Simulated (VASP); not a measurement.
Method: AM05 GGA, VASP's PBE PAW potentials (set 64) (plane waves; VASP 6.6.1).

A VASP calculation is set up with these files.

INCAR:
```
SYSTEM=EuO
ISMEAR=0   ! Gaussian
ISIF=3
SIGMA=0.05   ! width (eV)
PREC=Accurate
ALGO=Normal   ! blocked Davidson
LWAVE=.FALSE.
IBRION=2   ! conjugate gradients
GGA=AM
EDIFFG=-0.01
EDIFF=1E-6
LMAXMIX=6
LCHARG=.FALSE.
NSW=60   ! most ionic steps
ENCUT=520   ! plane-wave cut-off (eV)
LASPH=.TRUE.   ! aspherical one-centre terms
NELM=100   ! most electronic steps
LREAL=.FALSE.
```

File KPOINTS:
```
Automatic mesh
0
Gamma
8 8 8
0 0 0
```

POSCAR:
```
EuO
1.0
  0.0000000000   2.4533726530   2.4533726530
  2.4533726530   0.0000000000   2.4533726530
  2.4533726530   2.4533726530   0.0000000000
Eu O
1 1
direct
  0.0000000000   0.0000000000   0.0000000000
  0.5000000000   0.5000000000   0.5000000000
```

POTCAR, in this order: Eu_2 O (PBE.64 set). Program: vasp_std.

The resulting files:

### OUTCAR
```
 ion  position               nearest neighbor table
   1  0.000  0.000  0.000-   2 2.45   2 2.45   2 2.45   2 2.45   2 2.45   2 2.45
   2  0.500  0.500  0.500-   1 2.45   1 2.45   1 2.45   1 2.45   1 2.45   1 2.45
  LATTYP: Found a face centered cubic cell.
 ALAT       =     4.9067453060
 Subroutine PRICEL returns:
 Original cell was already a primitive cell.
 Subroutine GETGRP returns: Found 48 space group operations
The static configuration has the point symmetry O_h .
The dynamic configuration has the point symmetry O_h .
 Subroutine INISYM returns: Found 48 space group operations
 Subroutine IBZKPT returns following result:
 Found     29 irreducible k-points:

 Following reciprocal coordinates:
            Coordinates               Weight
  0.000000  0.000000  0.000000      1.000000
  0.125000  0.000000  0.000000      8.000000
  0.250000  0.000000  0.000000      8.000000
  0.375000  0.000000  0.000000      8.000000
  0.500000  0.000000  0.000000      4.000000
  0.125000  0.125000  0.000000      6.000000
  0.250000  0.125000  0.000000     24.000000
  0.375000  0.125000  0.000000     24.000000
  0.500000  0.125000  0.000000     24.000000
...
```

OSZICAR:
```
       N       E                     dE             d eps       ncg     rms          rms(c)
DAV:   1     0.868473422663E+02    0.86847E+02   -0.61011E+03   686   0.120E+03
DAV:   2    -0.645242921790E+01   -0.93300E+02   -0.86375E+02   915   0.331E+02
DAV:   3    -0.150704133620E+02   -0.86180E+01   -0.83901E+01  1038   0.997E+01
DAV:   4    -0.152006118609E+02   -0.13020E+00   -0.12991E+00  1036   0.104E+01
DAV:   5    -0.152013164807E+02   -0.70462E-03   -0.70438E-03   924   0.639E-01    0.184E+01
DAV:   6    -0.136165384787E+02    0.15848E+01   -0.10907E+01  1011   0.286E+01    0.180E+01
DAV:   7    -0.135400567724E+02    0.76482E-01   -0.46509E-01   972   0.655E+00    0.107E+01
DAV:   8    -0.135517273245E+02   -0.11671E-01   -0.81081E-02   995   0.373E+00    0.447E-01
DAV:   9    -0.135514648601E+02    0.26246E-03   -0.36553E-03   945   0.564E-01    0.136E-01
DAV:  10    -0.135518460497E+02   -0.38119E-03   -0.78734E-04   904   0.320E-01    0.584E-02
DAV:  11    -0.135518534176E+02   -0.73678E-05   -0.46241E-05  1012   0.896E-02    0.207E-02
DAV:  12    -0.135518580005E+02   -0.45830E-05   -0.22860E-05   709   0.466E-02    0.241E-03
DAV:  13    -0.135518582148E+02   -0.21428E-06   -0.13137E-06   619   0.136E-02
   1 F= -.13551858E+02 E0= -.13551858E+02  d E =-.135519E+02
```

**OUTCAR**
```
------------------------ aborting loop because EDIFF is reached ----------------------------------------
  FORCE on cell =-STRESS in cart. coord.  units (eV):
  Direction    XX          YY          ZZ          XY          YZ          ZX
  --------------------------------------------------------------------------------------
  Total        0.0020258      0.0020258      0.0020258      0.0000000      0.0000000     -0.0000000
  in kB        0.1098955      0.1098955      0.1098955      0.0000000      0.0000000     -0.0000000
  external PRESSURE =       0.1098955 kB  Pullay stress =       0.0000000 kB
  volume of cell :       29.53
      direct lattice vectors                 reciprocal lattice vectors
     0.000000000  2.453372653  2.453372653    -0.203801081  0.203801081  0.203801081
     2.453372653  0.000000000  2.453372653     0.203801081 -0.203801081  0.203801081
     2.453372653  2.453372653  0.000000000     0.203801081  0.203801081 -0.203801081
  FREE ENERGIE OF THE ION-ELECTRON SYSTEM (eV)
  ---------------------------------------------------
  free  energy   TOTEN  =       -13.5518582148 eV

  energy  without entropy=      -13.5518582148  energy(sigma->0) =      -13.55185821

 reached required accuracy - stopping structural energy minimisation
```
(Selected blocks of OUTCAR.)

The 4f electrons are frozen in the core of the lanthanide potential, so 4f levels, which can set the real gap, and their magnetism are missing.

The compound is EuO in the rock salt structure. It was relaxed first, which changed the volume by -13 %. The start is the result of an earlier pass.
